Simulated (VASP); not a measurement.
These are PBEsol GGA, VASP's PBE PAW potentials (set 64) (plane waves; VASP 6.6.1) values and carry that method's errors.

A VASP calculation is set up with these files.

INCAR:
```
! general
SYSTEM   = SiO2
PREC     = Accurate
ENCUT    = 520   ! plane-wave cut-off (eV)
LREAL    = .False.   ! projection in real space or not
LASPH    = .True.   ! aspherical one-centre terms

! electronic loop
EDIFF    = 1E-8
NELM     = 100
ALGO     = Normal   ! blocked Davidson

! smearing
ISMEAR   = 0
SIGMA    = 0.01   ! width (eV)

! functional
GGA      = PS   ! PBEsol

! ions
IBRION   = 8   ! DFPT with symmetry
NSW      = 1

! output
LWAVE    = .False.
LCHARG   = .False.

! other
LEPSILON = .True.
```

**KPOINTS**
```
K-points
0
G
 5 5 5
0 0 0
```

POSCAR:
```
SiO2
1
    0.0000000000     3.7182681608     3.7182681608
    3.7182681608     0.0000000000     3.7182681608
    3.7182681608     3.7182681608     0.0000000000
Si O
2 4
Direct
  0.2500000000   0.2500000000   0.2500000000
  0.0000000000   0.0000000000   0.0000000000
  0.1250000000   0.1250000000   0.6250000000
  0.1250000000   0.6250000000   0.1250000000
  0.1250000000   0.1250000000   0.1250000000
  0.6250000000   0.1250000000   0.1250000000
```

POTCAR, in this order: Si O (PBE.64 set). Program: vasp_std.

What VASP printed:

### OUTCAR
```
 ion  position               nearest neighbor table
   1  0.250  0.250  0.250-   3 1.61   4 1.61   5 1.61   6 1.61
   2  0.000  0.000  0.000-   3 1.61   4 1.61   5 1.61   6 1.61
   3  0.125  0.125  0.625-   1 1.61   2 1.61
   4  0.125  0.625  0.125-   1 1.61   2 1.61
   5  0.125  0.125  0.125-   1 1.61   2 1.61
   6  0.625  0.125  0.125-   1 1.61   2 1.61
  LATTYP: Found a face centered cubic cell.
 ALAT       =     7.4365363216
 Subroutine PRICEL returns:
 Original cell was already a primitive cell.
 Subroutine GETGRP returns: Found 48 space group operations
The static configuration has the point symmetry T_d .
 The point group associated with its full space group is O_h .
The dynamic configuration has the point symmetry T_d .
 Subroutine INISYM returns: Found 48 space group operations
 Subroutine IBZKPT returns following result:
 Found     10 irreducible k-points:

 Following reciprocal coordinates:
            Coordinates               Weight
  0.000000  0.000000  0.000000      1.000000
  0.200000  0.000000  0.000000      8.000000
  0.400000  0.000000  0.000000      8.000000
  0.200000  0.200000  0.000000      6.000000
  0.400000  0.200000  0.000000     24.000000
 -0.400000  0.200000  0.000000     24.000000
 -0.200000  0.200000  0.000000     12.000000
  0.400000  0.400000  0.000000      6.000000
 -0.400000  0.400000  0.000000     12.000000
 -0.400000  0.400000  0.200000     24.000000
 Subroutine IBZKPT_HF returns following result:
   k-points           NKPTS =     10   k-points in BZ     NKDIM =     10   number of bands    NBANDS=     20
   number of dos      NEDOS =    301   number of ions     NIONS =      6
   total plane-waves  NPLWV =  64000
   dimension x,y,z NGX =    40 NGY =   40 NGZ =   40
   dimension x,y,z NGXF=    80 NGYF=   80 NGZF=   80
   ions per type =               2   4
   PREC   = accura    normal or accurate (medium, high low for compatibility)
   ISTART =      0    job   : 0-new  1-cont  2-samecut
   ICHARG =      2    charge: 1-file 2-atom 10-const
   ISPIN  =      1    spin polarized calculation?
   LNONCOLLINEAR =      F non collinear calculations
   LSORBIT =      F    spin-orbit coupling
   INIWAV =      1    electr: 0-lowe 1-rand  2-diag
   ENCUT  =  520.0 eV  38.22 Ry    6.18 a.u.   9.78  9.78  9.78*2*pi/ulx,y,z
   NELM   =    100;   NELMIN=  2; NELMDL= -5     # of ELM steps
   EDIFF  = 0.1E-07   stopping-criterion for ELM
   LREAL  =      F    real-space projection
   NLSPLINE    = F    spline interpolate recip. space projectors
   LMAXMIX     =    2 max onsite mixed and CHGCAR
   VOSKOWN=      0    Vosko Wilk Nusair interpolation
   EDIFFG = 0.1E-06   stopping-criterion for IOM
   NSW    =      1    number of steps for IOM
   NBLOCK =      1;   KBLOCK =      1    inner block; outer block
   IBRION =      8    ionic relax: 0-MD 1-quasi-New 2-CG
   NFREE  =      0    steps in history (QN), initial steepest desc. (CG)
   ISIF   =      2    stress and relaxation
   ISYM   =      2    0-nonsym 1-usesym 2-fastsym
   TEIN   =    0.0    initial temperature
   TEBEG  =    0.0;   TEEND  =   0.0 temperature during run
   SMASS  =  -3.00    Nose mass-parameter (am)
   PSTRESS=    0.0 pullay stress
   NELECT =      32.0000    total number of electrons
   EFERMI =   0.00;   METHOD = LEGACY
   ISMEAR =     0;   SIGMA  =   0.01  broadening in eV -4-tet -1-fermi 0-gaus
   IALGO  =     38    algorithm
   LDIAG  =      T    sub-space diagonalisation (order eigenvalues)
   IMIX   =      4    mixing-type and parameters
     AMIX     =   0.40;   BMIX     =  1.00
     AMIX_MAG =   1.60;   BMIX_MAG =  1.00
     AMIN     =   0.10
   GGA     = PS    functional components
   VOSKOWN =     0    Vosko Wilk Nusair interpolation
   LHFCALC =     F    Hartree Fock is set to
...
```

OSZICAR:
```
...
RMM:   3    -0.291480882103E+00   -0.11894E-03   -0.20974E-04   697   0.666E-02
RMM:   4    -0.291486648619E+00   -0.57665E-05   -0.86365E-06   703   0.119E-02
RMM:   5    -0.291486896579E+00   -0.24796E-06   -0.57026E-07   697   0.257E-03
RMM:   6    -0.291486915167E+00   -0.18588E-07   -0.59229E-08   610   0.626E-04
RMM:   7    -0.291486916448E+00   -0.12811E-08   -0.31091E-08   475   0.244E-04
 Linear response to external field, progress :
  Direction:   1
       N       E                     dE             d eps       ncg     rms          rms(c)
RMM:   1    -0.330467809709E+00   -0.33047E+00   -0.85367E-01  1212   0.311E+00
RMM:   2    -0.332236717622E+00   -0.17689E-02   -0.10869E-02  1247   0.542E-01    0.971E-01
RMM:   3    -0.318359851506E+00    0.13877E-01   -0.11797E-02  1148   0.698E-01    0.568E-01
RMM:   4    -0.331757027067E+00   -0.13397E-01   -0.22287E-02  1218   0.919E-01    0.839E-02
RMM:   5    -0.336046338032E+00   -0.42893E-02   -0.43497E-04  1189   0.161E-01    0.171E-02
RMM:   6    -0.336668014678E+00   -0.62168E-03   -0.18196E-05  1275   0.290E-02    0.843E-03
RMM:   7    -0.336913195125E+00   -0.24518E-03   -0.54525E-06  1195   0.155E-02    0.132E-03
RMM:   8    -0.336920380878E+00   -0.71858E-05   -0.13979E-07  1282   0.242E-03    0.680E-04
RMM:   9    -0.336915438772E+00    0.49421E-05   -0.59653E-08  1281   0.138E-03    0.997E-05
RMM:  10    -0.336910540574E+00    0.48982E-05   -0.23129E-08  1206   0.385E-04    0.928E-05
RMM:  11    -0.336911695192E+00   -0.11546E-05   -0.21229E-08   941   0.214E-04    0.133E-05
RMM:  12    -0.336912050069E+00   -0.35488E-06   -0.40722E-08   688   0.179E-04    0.425E-06
 Linear response to external field, progress :
  Direction:   2
       N       E                     dE             d eps       ncg     rms          rms(c)
RMM:   1    -0.330241556921E+00   -0.33024E+00   -0.85140E-01  1208   0.312E+00
RMM:   2    -0.332237420896E+00   -0.19959E-02   -0.10845E-02  1249   0.547E-01    0.971E-01
RMM:   3    -0.318362920713E+00    0.13875E-01   -0.11836E-02  1153   0.698E-01    0.568E-01
RMM:   4    -0.331759148191E+00   -0.13396E-01   -0.22284E-02  1222   0.919E-01    0.838E-02
RMM:   5    -0.336034187599E+00   -0.42750E-02   -0.42815E-04  1187   0.160E-01    0.171E-02
RMM:   6    -0.336670420887E+00   -0.63623E-03   -0.18662E-05  1274   0.293E-02    0.844E-03
RMM:   7    -0.336913889143E+00   -0.24347E-03   -0.55836E-06  1196   0.155E-02    0.132E-03
RMM:   8    -0.336920144790E+00   -0.62556E-05   -0.16662E-07  1283   0.245E-03    0.686E-04
RMM:   9    -0.336915487734E+00    0.46571E-05   -0.79723E-08  1282   0.139E-03    0.999E-05
RMM:  10    -0.336910585987E+00    0.49017E-05   -0.39379E-08  1210   0.388E-04    0.941E-05
RMM:  11    -0.336911734732E+00   -0.11487E-05   -0.37714E-08   950   0.215E-04    0.129E-05
RMM:  12    -0.336912077214E+00   -0.34248E-06   -0.27094E-08   679   0.178E-04    0.432E-06
 Linear response to external field, progress :
  Direction:   3
       N       E                     dE             d eps       ncg     rms          rms(c)
RMM:   1    -0.330259721110E+00   -0.33026E+00   -0.85159E-01  1208   0.312E+00
RMM:   2    -0.332236809948E+00   -0.19771E-02   -0.10955E-02  1249   0.547E-01    0.971E-01
RMM:   3    -0.318363349328E+00    0.13873E-01   -0.11830E-02  1154   0.698E-01    0.568E-01
RMM:   4    -0.331759252891E+00   -0.13396E-01   -0.22268E-02  1221   0.918E-01    0.838E-02
RMM:   5    -0.336032227742E+00   -0.42730E-02   -0.42783E-04  1187   0.160E-01    0.171E-02
RMM:   6    -0.336670641355E+00   -0.63841E-03   -0.18679E-05  1272   0.293E-02    0.845E-03
RMM:   7    -0.336913965482E+00   -0.24332E-03   -0.55861E-06  1195   0.155E-02    0.132E-03
RMM:   8    -0.336920161253E+00   -0.61958E-05   -0.16835E-07  1285   0.246E-03    0.686E-04
RMM:   9    -0.336915470359E+00    0.46909E-05   -0.80446E-08  1283   0.139E-03    0.996E-05
RMM:  10    -0.336910576398E+00    0.48940E-05   -0.39517E-08  1206   0.388E-04    0.942E-05
RMM:  11    -0.336911724949E+00   -0.11486E-05   -0.37154E-08   947   0.215E-04    0.132E-05
RMM:  12    -0.336912079428E+00   -0.35448E-06   -0.19900E-08   684   0.178E-04    0.427E-06
 Linear response DOF=           2
 Linear response progress:
  Degree of freedom:   1/  2
       N       E                     dE             d eps       ncg     rms          rms(c)
RMM:   1    -0.451447202372E-01   -0.45145E-01   -0.13223E-02  3111   0.204E+00
RMM:   2    -0.250942107983E-01    0.20051E-01   -0.62090E-03  1877   0.618E-01    0.265E-01
RMM:   3    -0.243424511927E-01    0.75176E-03   -0.48051E-04  1900   0.178E-01    0.149E-01
RMM:   4    -0.238965399319E-01    0.44591E-03   -0.31249E-04  1851   0.159E-01    0.209E-02
RMM:   5    -0.238526190452E-01    0.43921E-04    0.49021E-05  1914   0.324E-02    0.101E-02
RMM:   6    -0.238496601168E-01    0.29589E-05   -0.45121E-05  1843   0.279E-02    0.700E-03
RMM:   7    -0.238354828170E-01    0.14177E-04    0.92631E-06  1911   0.158E-02    0.205E-03
RMM:   8    -0.238424390717E-01   -0.69563E-05    0.17937E-06  1835   0.369E-03    0.114E-03
RMM:   9    -0.238438051045E-01   -0.13660E-05   -0.45708E-06  1927   0.216E-03    0.219E-04
RMM:  10    -0.238442021909E-01   -0.39709E-06   -0.19192E-06  1902   0.582E-04    0.128E-04
RMM:  11    -0.238439270895E-01    0.27510E-06   -0.40172E-07  1943   0.251E-04    0.244E-05
RMM:  12    -0.238438661880E-01    0.60902E-07   -0.40616E-07  1969   0.769E-05    0.148E-05
RMM:  13    -0.238438606151E-01    0.55729E-08   -0.23671E-07  1958   0.404E-05    0.359E-06
RMM:  14    -0.238438649645E-01   -0.43494E-08   -0.17434E-07  1966   0.299E-05    0.404E-06
RMM:  15    -0.238438516503E-01    0.13314E-07   -0.58999E-08  1940   0.236E-05    0.753E-07
RMM:  16    -0.238438569296E-01   -0.52793E-08   -0.12885E-07  1799   0.208E-05    0.428E-07
RMM:  17    -0.238438544173E-01    0.25123E-08   -0.64734E-08  1393   0.197E-05    0.156E-07
 Linear response progress:
  Degree of freedom:   2/  2
       N       E                     dE             d eps       ncg     rms          rms(c)
RMM:   1    -0.377705812115E+00   -0.37771E+00    0.35270E-01  2980   0.402E+00
RMM:   2    -0.371373493444E+00    0.63323E-02   -0.12484E-02  2594   0.635E-01    0.281E-01
RMM:   3    -0.372309123397E+00   -0.93563E-03   -0.23247E-03  2464   0.278E-01    0.151E-01
RMM:   4    -0.374350642563E+00   -0.20415E-02   -0.21484E-03  2630   0.238E-01    0.425E-02
RMM:   5    -0.374260847388E+00    0.89795E-04   -0.14893E-04  2641   0.683E-02    0.961E-03
RMM:   6    -0.374389282084E+00   -0.12843E-03   -0.21885E-05  2790   0.229E-02    0.338E-03
RMM:   7    -0.374363328180E+00    0.25954E-04   -0.23748E-06  2730   0.729E-03    0.921E-04
RMM:   8    -0.374369800702E+00   -0.64725E-05   -0.13905E-07  2785   0.203E-03    0.473E-04
RMM:   9    -0.374369180993E+00    0.61971E-06   -0.29409E-08  2749   0.747E-04    0.162E-04
RMM:  10    -0.374370710808E+00   -0.15298E-05   -0.46647E-08  2762   0.251E-04    0.752E-05
RMM:  11    -0.374370762717E+00   -0.51909E-07   -0.50109E-08  2730   0.113E-04    0.197E-05
RMM:  12    -0.374370862651E+00   -0.99934E-07   -0.45170E-08  2816   0.811E-05    0.458E-06
RMM:  13    -0.374370841880E+00    0.20771E-07   -0.47577E-08  2913   0.596E-05    0.450E-06
RMM:  14    -0.374370829880E+00    0.12000E-07   -0.45267E-08  2799   0.526E-05    0.105E-06
RMM:  15    -0.374370830020E+00   -0.13965E-09   -0.72592E-08  2529   0.496E-05    0.256E-07
 Linear response finished
```

### OUTCAR
```
------------------------ aborting loop because EDIFF is reached ----------------------------------------

 HEAD OF MICROSCOPIC STATIC DIELECTRIC TENSOR (INDEPENDENT PARTICLE, excluding Hartree and local field effects)
 ------------------------------------------------------
           2.170040    -0.000000    -0.000000
           0.000000     2.170040     0.000000
          -0.000000    -0.000000     2.170040
 ------------------------------------------------------

 MACROSCOPIC STATIC DIELECTRIC TENSOR (including local field effects in DFT)
 ------------------------------------------------------
           2.082280     0.000000    -0.000000
          -0.000000     2.082280    -0.000000
           0.000000     0.000000     2.082280
 ------------------------------------------------------

 PIEZOELECTRIC TENSOR (including local field effects)  for field in x, y, z        (e  Angst)
          XX          YY          ZZ          XY          YZ          ZX
  --------------------------------------------------------------------------------
  x     0.00000    -0.00000     0.00000     0.00000    -0.00000     0.00000
  y    -0.00000     0.00000    -0.00000     0.00000    -0.00000    -0.00000
  z    -0.00000    -0.00000     0.00000    -0.00000     0.00000     0.00000

 PIEZOELECTRIC TENSOR (including local field effects)  for field in x, y, z        (C/m^2)
          XX          YY          ZZ          XY          YZ          ZX
  --------------------------------------------------------------------------------
  x     0.00000    -0.00000     0.00000     0.00000    -0.00000     0.00000
  y    -0.00000     0.00000    -0.00000     0.00000    -0.00000    -0.00000
  z    -0.00000    -0.00000     0.00000    -0.00000     0.00000     0.00000

 BORN EFFECTIVE CHARGES (including local field effects) (in |e|, cummulative output)
 ---------------------------------------------------------------------------------
 ion    1
    1     3.45949    -0.00000    -0.00000
    2     0.00000     3.45949    -0.00000
    3     0.00000    -0.00000     3.45949
 ion    2
    1     3.45949    -0.00000    -0.00000
    2    -0.00000     3.45949     0.00000
    3     0.00000    -0.00000     3.45949
 ion    3
    1    -1.72974    -0.72431     0.72431
    2    -0.72431    -1.72974     0.72431
    3     0.72431     0.72431    -1.72974
 ion    4
    1    -1.72974     0.72431    -0.72431
    2     0.72431    -1.72974     0.72431
    3    -0.72431     0.72431    -1.72974
 ion    5
    1    -1.72974    -0.72431    -0.72431
    2    -0.72431    -1.72974    -0.72431
    3    -0.72431    -0.72431    -1.72974
 ion    6
    1    -1.72974     0.72431     0.72431
    2     0.72431    -1.72974    -0.72431
    3     0.72431    -0.72431    -1.72974

   1 f  =   35.644226 THz   223.959279 2PiTHz 1188.963411 cm-1   147.412609 meV
             X         Y         Z           dx          dy          dz
      1.859134  1.859134  1.859134     0.000000   -0.000000    0.000000
      0.000000  0.000000  0.000000    -0.000000   -0.000000    0.000000
      2.788701  2.788701  0.929567     0.288675    0.288675   -0.288675
      2.788701  0.929567  2.788701     0.288675   -0.288675    0.288675
      0.929567  0.929567  0.929567    -0.288675   -0.288675   -0.288675
      0.929567  2.788701  2.788701    -0.288675    0.288675    0.288675

   2 f  =   33.595982 THz   211.089781 2PiTHz 1120.641339 cm-1   138.941755 meV
             X         Y         Z           dx          dy          dz
      1.859134  1.859134  1.859134     0.087055   -0.167773    0.274782
      0.000000  0.000000  0.000000     0.087055   -0.167773    0.274782
      2.788701  2.788701  0.929567     0.300347    0.262991   -0.247304
      2.788701  0.929567  2.788701    -0.415672    0.403839   -0.388152
      0.929567  0.929567  0.929567    -0.144228   -0.181584   -0.116709
      0.929567  2.788701  2.788701     0.028904   -0.040736    0.024139

   3 f  =   33.595982 THz   211.089781 2PiTHz 1120.641339 cm-1   138.941755 meV
             X         Y         Z           dx          dy          dz
      1.859134  1.859134  1.859134    -0.198381    0.196239    0.182667
      0.000000  0.000000  0.000000    -0.198381    0.196239    0.182667
      2.788701  2.788701  0.929567     0.120422    0.178270   -0.122726
      2.788701  0.929567  2.788701     0.142380   -0.142694    0.198239
      0.929567  0.929567  0.929567    -0.175118   -0.117270   -0.119259
      0.929567  2.788701  2.788701     0.437920   -0.438234   -0.440224

   4 f  =   33.595982 THz   211.089781 2PiTHz 1120.641339 cm-1   138.941755 meV
             X         Y         Z           dx          dy          dz
      1.859134  1.859134  1.859134    -0.253571   -0.211126   -0.048572
      0.000000  0.000000  0.000000    -0.253571   -0.211126   -0.048572
      2.788701  2.788701  0.929567     0.299457    0.305679   -0.343749
      2.788701  0.929567  2.788701     0.036457   -0.104578    0.066508
      0.929567  0.929567  0.929567     0.378042    0.384264    0.408094
      0.929567  2.788701  2.788701    -0.042129   -0.025993   -0.002163

   5 f  =   22.349530 THz   140.426239 2PiTHz  745.500076 cm-1    92.430188 meV
             X         Y         Z           dx          dy          dz
      1.859134  1.859134  1.859134    -0.221338   -0.107525   -0.662909
      0.000000  0.000000  0.000000     0.221338    0.107525    0.662909
      2.788701  2.788701  0.929567     0.000000    0.000000    0.000000
      2.788701  0.929567  2.788701     0.000000    0.000000    0.000000
      0.929567  0.929567  0.929567    -0.000000    0.000000    0.000000
      0.929567  2.788701  2.788701    -0.000000   -0.000000    0.000000

   6 f  =   22.349530 THz   140.426239 2PiTHz  745.500076 cm-1    92.430188 meV
             X         Y         Z           dx          dy          dz
      1.859134  1.859134  1.859134     0.612648   -0.318233   -0.152938
      0.000000  0.000000  0.000000    -0.612648    0.318233    0.152938
      2.788701  2.788701  0.929567    -0.000000   -0.000000    0.000000
      2.788701  0.929567  2.788701    -0.000000    0.000000    0.000000
      0.929567  0.929567  0.929567    -0.000000    0.000000   -0.000000
      0.929567  2.788701  2.788701     0.000000    0.000000    0.000000
...
```
(Selected blocks of OUTCAR.)

The structure comes from a computed database's SiO2 entry (Fd-3m); how it stands against other phases isn't given here. It was relaxed first.
